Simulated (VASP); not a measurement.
Output of a VASP run:

**OSZICAR**
```
       N       E                     dE             d eps       ncg     rms          rms(c)
DAV:   1     0.190071087921E+03    0.19007E+03   -0.86098E+03   336   0.776E+02
DAV:   2     0.901297277928E+01   -0.18106E+03   -0.17845E+03   398   0.264E+02
DAV:   3    -0.891569536559E+01   -0.17929E+02   -0.17878E+02   358   0.876E+01
DAV:   4    -0.944617171953E+01   -0.53048E+00   -0.52982E+00   418   0.212E+01
DAV:   5    -0.945179500375E+01   -0.56233E-02   -0.56219E-02   378   0.155E+00    0.367E+00
DAV:   6    -0.930307620446E+01    0.14872E+00   -0.37703E-01   356   0.448E+00    0.239E+00
DAV:   7    -0.929989231604E+01    0.31839E-02   -0.21000E-01   366   0.248E+00    0.663E-01
DAV:   8    -0.929585110378E+01    0.40412E-02   -0.36864E-02   318   0.158E+00    0.332E-01
DAV:   9    -0.929617250349E+01   -0.32140E-03   -0.24384E-03   308   0.316E-01    0.981E-02
DAV:  10    -0.929623238754E+01   -0.59884E-04   -0.18053E-04   326   0.117E-01    0.349E-02
DAV:  11    -0.929624346045E+01   -0.11073E-04   -0.17019E-05   378   0.370E-02    0.185E-02
DAV:  12    -0.929626315848E+01   -0.19698E-04   -0.89126E-06   304   0.174E-02    0.138E-02
DAV:  13    -0.929627075170E+01   -0.75932E-05   -0.10785E-06   234   0.770E-03    0.319E-03
DAV:  14    -0.929630832511E+01   -0.37573E-04   -0.47836E-06   248   0.109E-02    0.123E-02
DAV:  15    -0.929631542836E+01   -0.71033E-05   -0.12781E-06   282   0.895E-03    0.178E-03
DAV:  16    -0.929632395651E+01   -0.85282E-05   -0.29293E-07   272   0.415E-03    0.117E-03
DAV:  17    -0.929632773434E+01   -0.37778E-05   -0.89731E-08   234   0.160E-03    0.215E-03
DAV:  18    -0.929633015400E+01   -0.24197E-05   -0.35675E-08   202   0.116E-03    0.494E-04
DAV:  19    -0.929633159819E+01   -0.14442E-05   -0.42637E-08   224   0.122E-03    0.110E-03
DAV:  20    -0.929633173401E+01   -0.13582E-06   -0.85150E-09   174   0.991E-04
   1 F= -.92963317E+01 E0= -.92988930E+01  d E =0.768365E-02
```

**OUTCAR**
```
------------------------ aborting loop because EDIFF is reached ----------------------------------------
  FORCE on cell =-STRESS in cart. coord.  units (eV):
  Direction    XX          YY          ZZ          XY          YZ          ZX
  --------------------------------------------------------------------------------------
  Total        0.2668900      0.2668899      0.1534090     -0.0000001      0.0000000     -0.0000000
  in kB        1.3807843      1.3807842      0.7936780     -0.0000004      0.0000000     -0.0000000
  external PRESSURE =       1.1850822 kB  Pullay stress =       0.0000000 kB
  volume of cell :      309.68
      direct lattice vectors                 reciprocal lattice vectors
     4.489410000  0.000000000  0.000000000     0.222746419  0.128602766  0.000000000
    -2.244706000  3.887943000  0.000000000     0.000000000  0.257205417  0.000000000
     0.000000000  0.000000000 17.742214000     0.000000000  0.000000000  0.056362752
  FREE ENERGIE OF THE ION-ELECTRON SYSTEM (eV)
  ---------------------------------------------------
  free  energy   TOTEN  =        -9.2963317340 eV

  energy  without entropy=       -9.3040153845  energy(sigma->0) =       -9.29889295
```
(Selected blocks of OUTCAR.)

File POSCAR:
```
PbI2
1
    4.4894100000     0.0000000000     0.0000000000
   -2.2447060000     3.8879430000     0.0000000000
    0.0000000000     0.0000000000    17.7422140000
Pb I
1 2
Direct
  0.0000000000   0.0000000000   0.5000000000
  0.3333330000   0.6666670000   0.6054610000
  0.6666670000   0.3333330000   0.3945390000
```

Problem. Write an INCAR and KPOINTS that could have produced this output.

Solution. Several could match; the one computed here: the input of the run itself, PBEsol GGA, plane waves, VASP's PBE PAW potentials (set 64).

INCAR:
```
# general
SYSTEM   =  PbI2
PREC     =  Accurate
ENCUT    =  300
LREAL    =  .False.   # projection in real space or not
LASPH    =  .True.

# electronic loop
EDIFF    =  1E-6
NELM     =  100   # most electronic steps
ALGO     =  Normal   # blocked Davidson
LMAXMIX  =  4

# smearing
ISMEAR   =  1   # Methfessel-Paxton
SIGMA    =  0.2   # width (eV)

# functional
GGA      =  PS

# ions
ISIF     =  2   # forces and stress, cell fixed

# output
LWAVE    =  .False.
LCHARG   =  .False.
```

KPOINTS:
```
Automatic mesh
0
Gamma
7 7 1
0 0 0
```

POTCAR, in this order: Pb_d I (PBE.64 set). Program: vasp_std.

At this cut-off the stress carries a Pulay error, which pulls relaxed volumes low. The cell holds a wide vacuum, so values per volume refer to the whole cell.

The cell is a sheet with vacuum, built from a generated structure.
